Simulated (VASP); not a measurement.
A cell of Pt3Ti (L1_2) near equilibrium:

```
Pt3Ti
1.0
    3.94530     0.00000     0.00000
    0.00000     3.94530     0.00000
    0.00000     0.00000     3.94530
Ti Pt
1 3
Cartesian
  0.00000   0.00000   0.00000
  0.00000   1.97265   1.97265
  1.97265   0.00000   1.97265
  1.97265   1.97265   0.00000
```

Calculation: PBE GGA, VASP's PBE PAW potentials (set 64) (plane waves; VASP).

```
run               ΔE (meV/atom)   σxx   σyy   σzz  largest shear component, with its sign (GPa)  largest force (eV/Å)
----------------  -------------  ----  ----  ----  --------------------------------------------  --------------------
as it is                    0.0  0.21  0.21  0.21                                          0.00                 0.000
after one change            1.0  0.25  0.23  0.23                                          0.00                 0.313
```
Stress is in GPa, positive when the cell is compressed.

Task: Name the change that produced these shifts.
A) biaxial strain of -2.0 % in the xy plane
B) atom 2 (Pt) moved by -0.025 Å along x
C) biaxial strain of +1.5 % in the yz plane
D) atom 2 (Pt) moved by 0.150 Å along z

Result: B, atom 2 (Pt) moved by -0.025 Å along x

The compound is Pt3Ti in the L1_2 structure.
